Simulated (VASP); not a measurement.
Calculation: PBE GGA, VASP's PBE PAW potentials (set 64) (plane waves; VASP 6.6.1).

VASP input:

POSCAR:
```
NbC
1
    0.0000000000     2.2413057009     2.2413057009
    2.2413057009     0.0000000000     2.2413057009
    2.2413057009     2.2413057009     0.0000000000
Nb C
1 1
Direct
  0.0000000000   0.0000000000   0.0000000000
  0.5000000000   0.5000000000   0.5000000000
```

### INCAR
```
! general
SYSTEM  = NbC
PREC    = Accurate
ENCUT   = 620   ! plane-wave cut-off (eV)
LREAL   = .False.
LASPH   = .True.   ! aspherical one-centre terms

! electronic loop
EDIFF   = 1E-6   ! SCF stop (eV)
NELM    = 100   ! most electronic steps
ALGO    = Normal
LMAXMIX = 4   ! l cut-off of mixed one-centre charges

! smearing
ISMEAR  = 1
SIGMA   = 0.1

! functional
GGA     = PE

! ions
IBRION  = 2
NSW     = 40   ! most ionic steps
ISIF    = 3
EDIFFG  = -0.02   ! ionic stop

! output
LWAVE   = .False.
LCHARG  = .False.
```

**KPOINTS**
```
K-points
0
Gamma
14 14 14
```

POTCAR, in this order: Nb_sv C (PBE.64 set). Program: vasp_std.

Output

### OUTCAR
```
 ion  position               nearest neighbor table
   1  0.000  0.000  0.000-   2 2.24   2 2.24   2 2.24   2 2.24   2 2.24   2 2.24
   2  0.500  0.500  0.500-   1 2.24   1 2.24   1 2.24   1 2.24   1 2.24   1 2.24
  LATTYP: Found a face centered cubic cell.
 ALAT       =     4.4826114018
 Subroutine PRICEL returns:
 Original cell was already a primitive cell.
 Subroutine GETGRP returns: Found 48 space group operations
The static configuration has the point symmetry O_h .
The dynamic configuration has the point symmetry O_h .
 Subroutine INISYM returns: Found 48 space group operations
 Subroutine IBZKPT returns following result:
 Found    104 irreducible k-points:

 Following reciprocal coordinates:
            Coordinates               Weight
  0.000000  0.000000  0.000000      1.000000
  0.071429  0.000000  0.000000      8.000000
  0.142857  0.000000  0.000000      8.000000
  0.214286  0.000000  0.000000      8.000000
  0.285714  0.000000  0.000000      8.000000
  0.357143  0.000000  0.000000      8.000000
  0.428571  0.000000  0.000000      8.000000
  0.500000  0.000000  0.000000      4.000000
  0.071429  0.071429  0.000000      6.000000
  0.142857  0.071429  0.000000     24.000000
  0.214286  0.071429  0.000000     24.000000
  0.285714  0.071429  0.000000     24.000000
  0.357143  0.071429  0.000000     24.000000
  0.428571  0.071429  0.000000     24.000000
  0.500000  0.071429  0.000000     24.000000
 -0.428571  0.071429  0.000000     24.000000
 -0.357143  0.071429  0.000000     24.000000
 -0.285714  0.071429  0.000000     24.000000
 -0.214286  0.071429  0.000000     24.000000
 -0.142857  0.071429  0.000000     24.000000
 -0.071429  0.071429  0.000000     12.000000
  0.142857  0.142857  0.000000      6.000000
  0.214286  0.142857  0.000000     24.000000
  0.285714  0.142857  0.000000     24.000000
...
```

**OSZICAR**
```
       N       E                     dE             d eps       ncg     rms          rms(c)
DAV:   1     0.167904767749E+03    0.16790E+03   -0.10266E+04  2496   0.163E+03
DAV:   2    -0.128521639856E+02   -0.18076E+03   -0.17343E+03  2712   0.528E+02
DAV:   3    -0.235864670172E+02   -0.10734E+02   -0.10152E+02  3580   0.104E+02
DAV:   4    -0.242889137132E+02   -0.70245E+00   -0.69489E+00  3896   0.268E+01
DAV:   5    -0.243194236503E+02   -0.30510E-01   -0.30459E-01  3732   0.453E+00    0.130E+01
DAV:   6    -0.206854031959E+02    0.36340E+01   -0.19550E+01  3876   0.388E+01    0.389E+00
DAV:   7    -0.205517150755E+02    0.13369E+00   -0.80494E-01  3596   0.965E+00    0.229E+00
DAV:   8    -0.205493698292E+02    0.23452E-02   -0.12033E-01  3388   0.384E+00    0.650E-01
DAV:   9    -0.205466477746E+02    0.27221E-02   -0.23276E-02  3400   0.121E+00    0.309E-01
DAV:  10    -0.205470038914E+02   -0.35612E-03   -0.14536E-03  3860   0.484E-01    0.123E-01
DAV:  11    -0.205469091324E+02    0.94759E-04   -0.61818E-04  3076   0.188E-01    0.255E-02
DAV:  12    -0.205469090064E+02    0.12606E-06   -0.41621E-05  3732   0.982E-02    0.962E-03
DAV:  13    -0.205469085474E+02    0.45897E-06   -0.15352E-06  2524   0.132E-02
   1 F= -.20546909E+02 E0= -.20546628E+02  d E =-.205469E+02
```

OUTCAR:
```
------------------------ aborting loop because EDIFF is reached ----------------------------------------
  FORCE on cell =-STRESS in cart. coord.  units (eV):
  Direction    XX          YY          ZZ          XY          YZ          ZX
  --------------------------------------------------------------------------------------
  Total       -0.0250844     -0.0250844     -0.0250844      0.0000000      0.0000000      0.0000000
  in kB       -1.7847625     -1.7847625     -1.7847625      0.0000000      0.0000000      0.0000000
  external PRESSURE =      -1.7847625 kB  Pullay stress =       0.0000000 kB
  volume of cell :       22.52
      direct lattice vectors                 reciprocal lattice vectors
     0.000000000  2.241305701  2.241305701    -0.223084249  0.223084249  0.223084249
     2.241305701  0.000000000  2.241305701     0.223084249 -0.223084249  0.223084249
     2.241305701  2.241305701  0.000000000     0.223084249  0.223084249 -0.223084249
  FREE ENERGIE OF THE ION-ELECTRON SYSTEM (eV)
  ---------------------------------------------------
  free  energy   TOTEN  =       -20.5469085474 eV

  energy  without entropy=      -20.5460655575  energy(sigma->0) =      -20.54662755

 reached required accuracy - stopping structural energy minimisation
```
(Selected blocks of OUTCAR.)

The compound is NbC in the rock salt structure. It was relaxed first. The electron count is odd and the run is not spin-polarised, which forces a metal.
